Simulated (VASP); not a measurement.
Input:

```
Mg2Sn
1.0
    0.00000     3.44760     3.44760
    3.44760     0.00000     3.44760
    3.44760     3.44760     0.00000
Mg Sn
2 1
Direct
  0.25000   0.25000   0.25000
  0.75000   0.75000   0.75000
  0.00000   0.00000   0.00000
```

All values below come from PBE GGA, VASP's PBE PAW potentials (set 64) (plane waves; VASP). Numerical set-up: 400 eV cut-off, 5×5×5 Γ-centred mesh, Gaussian smearing of 0.050 eV, potentials Mg Sn_d.

**Question.** Give the stress tensor in GPa (positive for a compressed cell).

**Answer.** 
```
-1.40   0.00   0.00
 0.00  -1.40   0.00
 0.00   0.00  -1.40
```
The pressure is its mean diagonal, -1.40 GPa.

The compound is Mg2Sn in the antifluorite structure. The cell was not relaxed at this level. The k-mesh is coarse (spacing up to 0.32 per Å, 2π included), so the numbers may not be converged in it.
